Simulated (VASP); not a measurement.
# CdF2 (R-3m) in VASP: single point with LDA

Aim: the single point of CdF2 with LDA.

All numbers are computed with VASP 6.6.1; they aren't measurements. Logs are shortened: lines on timing, memory, paths and dates and some standing lists are left out, and cuts for length are marked.

## 1. The cell of the first run

The structure is trigonal, space group R-3m (No. 166). The conventional cell has a = 4.038 Å, b = 4.038 Å, c = 8.358 Å, α = 90.00°, β = 90.00°, γ = 120.00°. F (site symmetry 3m) has 4 Cd at 2.17 to 2.41 Å and 6 F at 2.64 to 2.80 Å within 2.9 Å. Within 2.9 Å of Cd (site symmetry -3m) lie 8 F at 2.17 to 2.41 Å.

## 2. Single point, LDA

INCAR

```
SYSTEM = CdF2
ALGO = Normal
EDIFF = 1E-6
ENCUT = 520
ISIF = 2
ISMEAR = 0
LASPH = .True.
LCHARG = .False.
LREAL = .False.
LWAVE = .False.
NBANDS = 49
NELM = 60
PREC = Accurate
SIGMA = 0.01
```

KPOINTS

```
k-points
0
Gamma
  8 8 4
  0 0 0
```

POSCAR

```
CdF2
1.0
    4.0380000000      0.0000000000      0.0000000000
   -2.0190000000      3.4970105805      0.0000000000
    0.0000000000      0.0000000000      8.3582784788
F Cd
6 3
Direct
    0.0000000000      0.0000000000      0.0090903980
    0.6666666667      0.3333333333      0.1575762686
    0.3333333333      0.6666666667      0.3424237314
    0.0000000000      0.0000000000      0.4909096020
    0.6666666667      0.3333333333      0.6757570647
    0.3333333333      0.6666666667      0.8242429353
    0.3333333333      0.6666666667      0.0833333333
    0.6666666667      0.3333333333      0.4166666667
    0.0000000000      0.0000000000      0.7500000000
```

Potentials or basis: VASP PAW LDA potentials, release 64 (F, Cd).

Launch:

```sh
$ cat potpaw_LDA.64/F/POTCAR potpaw_LDA.64/Cd/POTCAR > POTCAR
$ mpirun -np 1 vasp_std > vasp.out
```

OUTCAR:

```text
SYSTEM = CdF2
   EDIFF = 1E-6
   ENCUT = 520
   ISIF = 2
   ISMEAR = 0
   LASPH = .True.
   LREAL = .False.
   NELM = 60
   PREC = Accurate

 ion  position               nearest neighbor table
   1  0.000  0.000  0.009-   9 2.17   7 2.41   7 2.41   7 2.41
   2  0.667  0.333  0.158-   8 2.17   7 2.41   7 2.41   7 2.41
   3  0.333  0.667  0.342-   7 2.17   8 2.41   8 2.41   8 2.41
   4  0.000  0.000  0.491-   9 2.17   8 2.41   8 2.41   8 2.41
   5  0.667  0.333  0.676-   8 2.17   9 2.41   9 2.41   9 2.41
   6  0.333  0.667  0.824-   7 2.17   9 2.41   9 2.41   9 2.41
   7  0.333  0.667  0.083-   6 2.17   3 2.17   1 2.41   2 2.41   2 2.41   1 2.41   1 2.41   2 2.41
                             9 3.63   9 3.63   9 3.63   8 3.63   8 3.63   8 3.63
   8  0.667  0.333  0.417-   5 2.17   2 2.17   4 2.41   3 2.41   3 2.41   4 2.41   4 2.41   3 2.41
                             9 3.63   9 3.63   9 3.63   7 3.63   7 3.63   7 3.63
   9  0.000  0.000  0.750-   1 2.17   4 2.17   5 2.41   6 2.41   5 2.41   6 2.41   5 2.41   6 2.41
                             7 3.63   8 3.63   8 3.63   7 3.63   7 3.63   8 3.63

  LATTYP: Found a hexagonal cell.
 ALAT       =     4.0380000000
 C/A-ratio  =     2.0699055173

  Lattice vectors:

 A1 = (   4.0380000000,   0.0000000000,   0.0000000000)
 A2 = (  -2.0190000000,   3.4970105805,   0.0000000000)
 A3 = (   0.0000000000,   0.0000000000,   8.3582784788)

Analysis of symmetry for initial positions (statically):
=====================================================================
 Subroutine PRICEL returns following result:

  LATTYP: Found a trigonal (rhomboedric) cell.
 ALAT       =     3.6328310226
 COS(alpha) =     0.3822507334

  Lattice vectors:

 A1 = (   2.0189999996,   1.1656701937,  -2.7860928268)
 A2 = (   0.0000000002,  -2.3313403871,  -2.7860928260)
 A3 = (  -2.0189999998,   1.1656701934,  -2.7860928260)

   3 primitive cells build up your supercell.

 Routine SETGRP: Setting up the symmetry group for a
 hexagonal supercell.

 Subroutine GETGRP returns: Found 12 space group operations
 (whereof  6 operations were pure point group operations)
 out of a pool of 24 trial point group operations.

The static configuration has the point symmetry C_3v.
 The point group associated with its full space group is D_3d.

Analysis of symmetry for dynamics (positions and initial velocities):
=====================================================================
 Subroutine PRICEL returns following result:

  LATTYP: Found a trigonal (rhomboedric) cell.
 ALAT       =     3.6328310226
 COS(alpha) =     0.3822507334

  Lattice vectors:

 A1 = (   2.0189999996,   1.1656701937,  -2.7860928268)
 A2 = (   0.0000000002,  -2.3313403871,  -2.7860928260)
 A3 = (  -2.0189999998,   1.1656701934,  -2.7860928260)

   3 primitive cells build up your supercell.

 Routine SETGRP: Setting up the symmetry group for a
 hexagonal supercell.

 Subroutine GETGRP returns: Found 12 space group operations
 (whereof  6 operations were pure point group operations)
 out of a pool of 24 trial point group operations.

The dynamic configuration has the point symmetry C_3v.
 The point group associated with its full space group is D_3d.

 Subroutine INISYM returns: Found 12 space group operations
 (whereof  6 operations are pure point group operations),
 and found     3 'primitive' translations

----------------------------------------------------------------------------------------

                                     Primitive cell

  volume of cell :      39.3422

  direct lattice vectors                    reciprocal lattice vectors
     2.019000000  1.165670194 -2.786092827     0.247647350  0.142979264 -0.119641862
     0.000000000 -2.331340387 -2.786092826     0.000000000 -0.285958529 -0.119641862
    -2.019000000  1.165670193 -2.786092826    -0.247647350  0.142979264 -0.119641862

  length of vectors
     3.632831023  3.632831022  3.632831022     0.309978153  0.309978153  0.309978153

  position of ions in fractional coordinates (direct lattice)
     0.990909602  0.990909602  0.990909602
     0.509090398  0.509090398  0.509090398
     0.250000000  0.250000000  0.250000000

  ion indices of the primitive-cell ions
   primitive index   ion index
                 1           1
                 2           4
                 3           9

----------------------------------------------------------------------------------------

 KPOINTS: k-points

Automatic generation of k-mesh.
 Grid dimensions read from file:
 generate k-points for:    8    8    4

 Generating k-lattice:

  Cartesian coordinates                     Fractional coordinates (reciprocal lattice)
     0.030955919  0.017872408  0.000000000     0.125000000  0.000000000  0.000000000
     0.000000000  0.035744816  0.000000000     0.000000000  0.125000000  0.000000000
     0.000000000  0.000000000  0.029910465     0.000000000  0.000000000  0.250000000

  Length of vectors
     0.035744816  0.035744816  0.029910465

  Shift w.r.t. Gamma in fractional coordinates (k-lattice)
     0.000000000  0.000000000  0.000000000

 Subroutine IBZKPT returns following result:
 ===========================================

 Found     35 irreducible k-points:

 Following reciprocal coordinates:
            Coordinates               Weight
  0.000000  0.000000  0.000000      1.000000
  0.125000  0.000000  0.000000      6.000000
  0.250000  0.000000  0.000000      6.000000
  0.375000 -0.000000  0.000000      6.000000
  0.500000  0.000000  0.000000      3.000000
  0.125000  0.125000  0.000000      6.000000
[... 16 lines left out ...]
 -0.125000  0.500000  0.250000     12.000000
  0.250000  0.250000  0.250000     12.000000
 [... further k-points ...]
   k-points           NKPTS =     35   k-points in BZ     NKDIM =     35   number of bands    NBANDS=     49
   number of dos      NEDOS =    301   number of ions     NIONS =      9
   total plane-waves  NPLWV =  57600
   dimension x,y,z NGX =    30 NGY =   30 NGZ =   64
   dimension x,y,z NGXF=    60 NGYF=   60 NGZF=  128
   ions per type =               6   3
   NGX,Y,Z   is equivalent  to a cutoff of  12.35, 12.35, 12.73 a.u.
   NGXF,Y,Z  is equivalent  to a cutoff of  24.70, 24.70, 25.46 a.u.
 SYSTEM =  CdF2
   PREC   = accura    normal or accurate (medium, high low for compatibility)
   ISTART =      0    job   : 0-new  1-cont  2-samecut
   ICHARG =      2    charge: 1-file 2-atom 10-const
   ISPIN  =      1    spin polarized calculation?
   LNONCOLLINEAR =      F non collinear calculations
   LSORBIT =      F    spin-orbit coupling
   LASPH  =      T    aspherical Exc in radial PAW
   ENCUT  =  520.0 eV  38.22 Ry    6.18 a.u.   7.51  7.51 15.54*2*pi/ulx,y,z
   NELM   =     60;   NELMIN=  2; NELMDL= -5     # of ELM steps
   EDIFF  = 0.1E-05   stopping-criterion for ELM
   LREAL  =      F    real-space projection
   EDIFFG = 0.1E-04   stopping-criterion for IOM
   NSW    =      0    number of steps for IOM
   IBRION =     -1    ionic relax: 0-MD 1-quasi-New 2-CG
   NFREE  =      0    steps in history (QN), initial steepest desc. (CG)
   ISIF   =      2    stress and relaxation
   ISYM   =      2    0-nonsym 1-usesym 2-fastsym
   POTIM  = 0.5000    time-step for ionic-motion
   TEBEG  =    0.0;   TEEND  =   0.0 temperature during run
   PSTRESS=    0.0 pullay stress
   NELECT =      78.0000    total number of electrons
   NUPDOWN=      -1.0000    fix difference up-down
   EMIN   =  10.00;   EMAX   =-10.00  energy-range for DOS
   EFERMI =   0.00;   METHOD = LEGACY
   ISMEAR =     0;   SIGMA  =   0.01  broadening in eV -4-tet -1-fermi 0-gaus
   EFERMI_NEDOS =   21; number of points for ismear=-14 and -15
   IALGO  =     38    algorithm
   IMIX   =      4    mixing-type and parameters
     AMIX     =   0.40;   BMIX     =  1.00
     AMIX_MAG =   1.60;   BMIX_MAG =  1.00
  volume/ion in A,a.u.               =      13.11        88.50
  Fermi-wavevector in a.u.,A,eV,Ry     =   1.425979  2.694709 27.666289  2.033415
  Thomas-Fermi vector in A             =   2.546305
   LORBIT       =      0    0 simple, 1 ext, 2 COOP (PROOUT), +10 PAW based schemes
   GGA     = CA    functional components
   LHFCALC =     F    Hartree Fock is set to
   AEXX    =    0.0000 exact exchange contribution
   IVDW    =     0    specifies the selected vdW correction
   LEPSILON=     F    determine dielectric tensor
   LRPA    =     F    only Hartree local field effects (RPA)
 non-spin polarized calculation
 Gauss-broadening in eV      SIGMA  =   0.01
  energy-cutoff  :      520.00
  volume of cell :      118.03
 maximum number of plane-waves:      3205
   NGX = 15   NGY = 15   NGZ = 31

 number of electron      78.0000081 magnetization

 Free energy of the ion-electron system (eV)
  ---------------------------------------------------
  ext. energy  EPLUGINS =         0.00000000
  ---------------------------------------------------
  free energy    TOTEN  =       -37.79716192 eV

  energy without entropy =      -37.79716192  energy(sigma->0) =      -37.79716192

 E-fermi :  -1.5082     XC(G=0): -11.1013

 val. band max:       -1.6562071902   @ k =   0.5000   0.0000   0.0000
 cond. band min:       1.1219572933   @ k =   0.0000   0.0000   0.0000
 fundamental gap:      2.7781644834
 Fermi energy:        -1.5082174806

 k-point     1 :       0.0000    0.0000    0.0000
  band No.  band energies     occupation
      1     -22.1487      2.00000
      2     -21.7956      2.00000
      3     -21.7956      2.00000
      4     -21.2912      2.00000
      5     -21.2912      2.00000
      6     -21.0183      2.00000
[... 41 lines left out ...]
     48      11.0513      0.00000
     49      11.0513      0.00000

 k-point     2 :       0.1250    0.0000    0.0000
  band No.  band energies     occupation
      1     -22.1076      2.00000
      2     -21.7736      2.00000
      3     -21.7709      2.00000
      4     -21.3137      2.00000
      5     -21.3092      2.00000
      6     -21.0560      2.00000
[... 41 lines left out ...]
     48      10.9511      0.00000
     49      11.3217      0.00000

 k-point     3 :       0.2500    0.0000    0.0000
  band No.  band energies     occupation
      1     -21.9933      2.00000
      2     -21.7223      2.00000
      3     -21.6984      2.00000
      4     -21.3846      2.00000
      5     -21.3497      2.00000
      6     -21.1574      2.00000
[... 41 lines left out ...]
     48      10.9976      0.00000
     49      11.3830      0.00000

 k-point     4 :       0.3750   -0.0000    0.0000
  band No.  band energies     occupation
      1     -21.8330      2.00000
      2     -21.6698      2.00000
      3     -21.5888      2.00000
      4     -21.5003      2.00000
      5     -21.3891      2.00000
      6     -21.2968      2.00000
[... 977 lines left out ...]
     48      10.9866      0.00000
     49      11.3268      0.00000

 k-point    23 :      -0.1250    0.5000    0.2500
  band No.  band energies     occupation
      1     -21.7006      2.00000
      2     -21.6650      2.00000
      3     -21.6026      2.00000
      4     -21.4713      2.00000
      5     -21.4202      2.00000
      6     -21.4043      2.00000
[... 41 lines left out ...]
     48      11.0596      0.00000
     49      11.1582      0.00000

 k-point    24 :       0.2500    0.2500    0.2500
  band No.  band energies     occupation
      1     -21.7391      2.00000
      2     -21.6399      2.00000
      3     -21.5737      2.00000
      4     -21.4882      2.00000
      5     -21.4492      2.00000
      6     -21.3730      2.00000
[... 41 lines left out ...]
     48      10.4894      0.00000
     49      10.7748      0.00000

 [... further k-points ...]

------------------------ aborting loop because EDIFF is reached ----------------------------------------

  FORCE on cell =-STRESS in cart. coord.  units (eV):
  Direction    XX          YY          ZZ          XY          YZ          ZX
  --------------------------------------------------------------------------------------
  -------------------------------------------------------------------------------------
  Total       -4.9987201     -4.9987201      1.4795036     -0.0000000     -0.0000000      0.0000000
  in kB      -67.8561636    -67.8561636     20.0838293     -0.0000000     -0.0000000      0.0000000
  external PRESSURE =     -38.5428326 kB  Pullay stress =       0.0000000 kB

 VOLUME and BASIS-vectors are now :
 -----------------------------------------------------------------------------
  energy-cutoff  :      520.00
  volume of cell :      118.03
      direct lattice vectors                 reciprocal lattice vectors
     4.038000000  0.000000000  0.000000000     0.247647350  0.142979264  0.000000000
    -2.019000000  3.497010581  0.000000000     0.000000000  0.285958529  0.000000000
     0.000000000  0.000000000  8.358278479     0.000000000  0.000000000  0.119641862

 POSITION                                       TOTAL-FORCE (eV/Angst)
 -----------------------------------------------------------------------------------
      0.00000      0.00000      0.07598         0.000000      0.000000      0.092763
      2.01900      1.16567      1.31707        -0.000000      0.000000     -0.092763
     -0.00000      2.33134      2.86207         0.000000      0.000000      0.092763
      0.00000      0.00000      4.10316        -0.000000      0.000000     -0.092763
      2.01900      1.16567      5.64817         0.000000      0.000000      0.092763
     -0.00000      2.33134      6.88925        -0.000000      0.000000     -0.092763
     -0.00000      2.33134      0.69652        -0.000000     -0.000000      0.000000
      2.01900      1.16567      3.48262        -0.000000     -0.000000      0.000000
      0.00000      0.00000      6.26871        -0.000000     -0.000000      0.000000
 -----------------------------------------------------------------------------------
    total drift:                               -0.000000      0.000000      0.000000

  FREE ENERGIE OF THE ION-ELECTRON SYSTEM (eV)
  ---------------------------------------------------
  free  energy   TOTEN  =       -37.7971619211 eV

  energy  without entropy=      -37.7971619211  energy(sigma->0) =      -37.79716192
```

It took 95 s on 1 thread of Intel Xeon 6975P-C (Granite Rapids), shared host; peak memory 0.28 GiB.

Results:

| Property | Result |
| --- | --- |
| Free energy | -37.7972 eV |
| Pressure | -3.9 GPa |
| Largest force | 0.093 eV/Å |
| Band gap on the k mesh | 2.78 eV |

Forces on the atoms (eV/Å):
```
F    0.000  0.000  0.093
F    0.000  0.000 -0.093
F    0.000  0.000  0.093
F    0.000  0.000 -0.093
F    0.000  0.000  0.093
F    0.000  0.000 -0.093
Cd   0.000  0.000  0.000
Cd   0.000  0.000  0.000
Cd   0.000  0.000  0.000
```

Levels at points of the mesh, in eV from the valence-band top:
```tsv
k point	band 37	band 38	band 39	band 40	band 41	band 42
(0.00, 0.00, 0.00)	-0.77	-0.77	-0.31	2.78	6.12	6.12
(0.50, 0.00, 0.00)	-0.27	-0.27	0.00	6.65	6.65	7.67
(0.00, 0.00, 0.50)	-0.81	-0.72	-0.72	3.98	3.98	7.45
(0.50, 0.00, 0.50)	-0.29	-0.16	-0.16	6.66	7.13	7.13
```

Caveat: the stress differs along the axes, from -7 to 2 GPa.
